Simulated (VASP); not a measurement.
# SiCH₅F, constrained molecular dynamics: which settings are enough?

SiCH₅F, molecule in box, 8 atoms in the cell. PBE, constrained or biased molecular dynamics; PAW potentials C, Si, F, H (PBE set). VASP 6.6.1.

Wanted: energy drift within 1 meV/atom/ps; energy fluctuation within 1 meV/atom.

Held coordinates: all bonds to hydrogen; Force field (from an earlier run): trained on the fly.

POSCAR:
```
SiH5CF
   1.00000000000000
     9.5000000000000000    0.0000000000000000    0.0000000000000000
     0.0000000000000000   10.0000000000000000    0.0000000000000000
     0.0000000000000000    0.0000000000000000    9.5000000000000000
  C               Si              F               H
     1     1     1     5
Direct
     0.4283107248907485    0.5745807983424095    0.4166860334859641
     0.5214420250609659    0.4599022295905683    0.5397243020873435
     0.6906033892285990    0.4726045538186510    0.5157873477412614
     0.4520308801010484    0.5497853276456328    0.3064420320992558
     0.3136959177791377    0.5661953750398792    0.4317467600427485
     0.4584391064388524    0.6792798498141464    0.4354050344553588
     0.4934175858628961    0.4950994201287042    0.6898070626091770
     0.4834288006377555    0.3171824456200143    0.5138435474788889
```

## Time step (fs)

| Time step (fs) | Energy drift (meV/atom/ps) | Energy fluctuation (meV/atom) | Time (s) |
|---|---|---|---|
| 4 | 0.0 | 0.4 | 4.9 |
| 3 | 0.0 | 0.2 | 6.1 |
| 2 | 0.0 | 0.1 | 8.1 |
| 1.5 | 0.0 | 0.1 | 10 |
| 1 | 0.0 | 0.0 | 11 |
| 0.5 (reference) | 0.0 | 0.0 | 28 |

## Question

The rows run from the loosest to the tightest. For each series: choose the loosest value from which every tighter one stays within half of the tolerance.

## Answer

- Time step (fs): 4

## All choices together

| Input | Energy drift (meV/atom/ps) | Energy fluctuation (meV/atom) | Time (s) |
|---|---|---|---|
| no constraints at a long step (naive) | no result | no result | 0.9 |
| chosen settings | 0.0 | 0.4 | 4.9 |
| reference settings throughout | 0.0 | 0.0 | 28 |

The tolerance is met.

## The input

INCAR:
```
PREC = Normal
ENCUT = 400
ISYM = 0
ISMEAR = 0
SIGMA = 0.05
LWAVE = F
LCHARG = F
ML_LMLFF = T
ML_MODE = run
NWRITE = 0
IBRION = 0
ISIF = 2
TEBEG = 300
POTIM = 4.0
RANDOM_SEED = 238663 0 0
MDALGO = 1
ANDERSEN_PROB = 0.0
SHAKETOL = 1E-6
NSW = 2500
ML_OUTBLOCK = 10
```

KPOINTS:
```
k-points
0
Gamma
  1 1 1
```

ICONST:
```
R 1 6 0
R 1 5 0
R 1 4 0
R 2 8 0
R 2 7 0
```

Commands:
```
cat potpaw_PBE.64/C/POTCAR potpaw_PBE.64/Si/POTCAR potpaw_PBE.64/F/POTCAR potpaw_PBE.64/H/POTCAR > POTCAR
cp ../ML_FF ML_FF
cp ../POSCAR.min POSCAR
mpirun -np 4 vasp_gam > vasp.out
```

Limits: ML_FF is the force field of an earlier training run on this subject; POSCAR.min is its relaxed minimum; no thermostat acts, so the chosen run averages 209 K and not 300 K; forces come from a force field fitted to DFT on this subject alone.

The chosen input took VASP 6.6.1 4.9 s on 4 cores (Intel Xeon 6975P-C (Granite Rapids)), a shared host.
